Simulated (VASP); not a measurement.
Input:

```xyz
2
Lattice="0.0000 3.2039 3.2039 3.2039 0.0000 3.2039 3.2039 3.2039 0.0000" Properties=species:S:1:pos:R:3 pbc="T T T"
Sn     6.4078     6.4078     6.4078
Sn     1.6019     1.6019     1.6019
```

Method: revTPSS meta-GGA, VASP's PBE PAW potentials (set 64) (plane waves; VASP). Settings: 520 eV cut-off, 10×10×10 Γ-centred mesh, first-order Methfessel-Paxton smearing of 0.10 eV, potentials Sn_d.

Unless said otherwise, spin-orbit coupling is left out, though it shifts the bands of the heavy elements here.

Question: Predict the energy per atom (σ→0), pressure, band gap (on the k-mesh) with the smallest direct gap where there is one.

Answer: 
```yaml
band gap (on the k-mesh): none (metal, semimetal or under 0.01 eV)
energy per atom (σ→0): 14.186 eV/atom
pressure: 3.12 GPa
```

Total energies compare only between runs with the same potentials, cut-off and functional.

The compound is Sn in the diamond structure, grey tin, stable below 13 °C. This cell is one point of a volume scan, at 0.94 of the reference volume.
